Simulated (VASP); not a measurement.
**VAs (relaxed from the zinc blende structure, space group F-43m): computed properties**

Level of theory: r2SCAN meta-GGA, VASP's PBE PAW potentials (set 64) (plane waves; VASP).

```
Item                                                                   Value
----------------------------------  ----------------------------------------
space group                                                      F-43m (216)
cell                                 a = b = c = 5.671 Å, α = β = γ = 90.00°
volume per atom                                                22.80 Å³/atom
band gap (over mesh and band path)  none (metal, semimetal or under 0.01 eV)
cell moment                                                         -2.00 μB
density                                                           4.58 g/cm³
```

```yaml
crystal:
  lattice:
    - [0.00000, 2.83567, 2.83567]
    - [2.83567, 0.00000, 2.83567]
    - [2.83567, 2.83567, 0.00000]
  atoms:
    - { symbol: V, position: [0.00000, 0.00000, 0.00000], spin: -2.1 }
    - { symbol: As, position: [0.25000, 0.25000, 0.25000], spin: 0.2 }
```

The structure was generated: VAs was put into the zinc blende type (F-43m), which need not be its known phase. It was relaxed first, which changed the volume by -26 %. Symmetry was kept, so distortions that lower it aren't found.
